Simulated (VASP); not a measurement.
Level of theory: PBE GGA, VASP's PBE PAW potentials (set 64) (plane waves; VASP 6.6.1).

A VASP calculation is set up with these files.

**POSCAR**
```
MgI2
1
    1.7273916142    -2.9918653352     0.0000000000
    1.7273916142     2.9918653352    -0.0000000000
    0.0000000000     0.0000000000     5.7683989915
Mg I
1 2
Direct
  0.0000000000   0.0000000000   0.0000000000
  0.3333330000   0.6666670000   0.2842000379
  0.6666670000   0.3333330000   0.7157999621
```

### INCAR
```
! general
SYSTEM  = MgI2
PREC    = Accurate
ENCUT   = 500
LREAL   = .False.
LASPH   = .True.

! electronic loop
EDIFF   = 1E-6
NELM    = 100
ALGO    = Normal
LMAXMIX = 4

! smearing
ISMEAR  = 0
SIGMA   = 0.05

! functional
GGA     = PE

! ions
IBRION  = 2
NSW     = 40
ISIF    = 3
EDIFFG  = -0.02
PSTRESS = 450

! output
LWAVE   = .False.
LCHARG  = .False.
```

KPOINTS:
```
kpoints
0
G
  7 7 4
```

POTCAR, in this order: Mg I (PBE.64 set). Program: vasp_std.

Output of the run:

File OSZICAR:
```
       N       E                     dE             d eps       ncg     rms          rms(c)
DAV:   1     0.832349083340E+02    0.83235E+02   -0.64303E+03  1456   0.109E+03
DAV:   2     0.790302294900E+00   -0.82445E+02   -0.75900E+02  2132   0.167E+02
DAV:   3    -0.403184768788E+01   -0.48221E+01   -0.47948E+01  1848   0.473E+01
DAV:   4    -0.409519603510E+01   -0.63348E-01   -0.63315E-01  1676   0.668E+00
DAV:   5    -0.409637630068E+01   -0.11803E-02   -0.11802E-02  1804   0.932E-01    0.110E+01
DAV:   6    -0.397183586616E+01    0.12454E+00   -0.15640E-01  1564   0.286E+00    0.629E+00
DAV:   7    -0.394823203591E+01    0.23604E-01   -0.15024E-01  1700   0.260E+00    0.121E+00
DAV:   8    -0.394847557941E+01   -0.24354E-03   -0.11889E-02  1596   0.841E-01    0.389E-01
DAV:   9    -0.394813761444E+01    0.33796E-03   -0.13895E-03  1712   0.253E-01    0.131E-01
DAV:  10    -0.394810686003E+01    0.30754E-04   -0.34517E-04  1640   0.125E-01    0.369E-02
DAV:  11    -0.394810289656E+01    0.39635E-05   -0.29271E-05  1676   0.407E-02    0.134E-02
DAV:  12    -0.394810308993E+01   -0.19337E-06   -0.42893E-06  1648   0.139E-02
   1 F= 0.12798243E+02 E0= 0.12798243E+02  d E =0.127982E+02
```

**OUTCAR**
```
------------------------ aborting loop because EDIFF is reached ----------------------------------------
  FORCE on cell =-STRESS in cart. coord.  units (eV):
  Direction    XX          YY          ZZ          XY          YZ          ZX
  --------------------------------------------------------------------------------------
  Total       16.7360853     16.7373563     16.7348353      0.0000000     -0.0004991      0.0000000
  in kB      449.7242714    449.7584251    449.6906826      0.0000000     -0.0134126      0.0000000
  external PRESSURE =      -0.2755403 kB  Pullay stress =     450.0000000 kB
  volume of cell :       59.62
      direct lattice vectors                 reciprocal lattice vectors
     1.727391614 -2.991865335  0.000000000     0.289453761 -0.167119821  0.000000000
     1.727391614  2.991865335  0.000000000     0.289453761  0.167119821  0.000000000
     0.000000000  0.000000000  5.768398991     0.000000000  0.000000000  0.173358327
 POSITION                                       TOTAL-FORCE (eV/Angst)
 -----------------------------------------------------------------------------------
      0.00000      0.00000      0.00000         0.000000     -0.000000      0.000000
      1.72739      0.99729      1.63938         0.000000     -0.000084      0.004435
      1.72739     -0.99729      4.12902         0.000000      0.000084     -0.004435
 -----------------------------------------------------------------------------------
    total drift:                               -0.000000     -0.000000      0.000000
  FREE ENERGIE OF THE ION-ELECTRON SYSTEM (eV)
  ---------------------------------------------------
  free  energy   TOTEN  =        -3.9481030899 eV

  energy  without entropy=       -3.9481030899  energy(sigma->0) =       -3.94810309
  enthalpy is  TOTEN    =        12.7982432228 eV   P V=       16.7463463128

 reached required accuracy - stopping structural energy minimisation
```
(Selected blocks of OUTCAR.)

No dispersion term was used. At this pressure the layers are pressed together, not held by weak binding alone. The run doesn't show whether this structure is the stable phase at 45 GPa.

The compound is MgI2 in the 1T layered structure. It was relaxed first under an external pressure of 45 GPa.
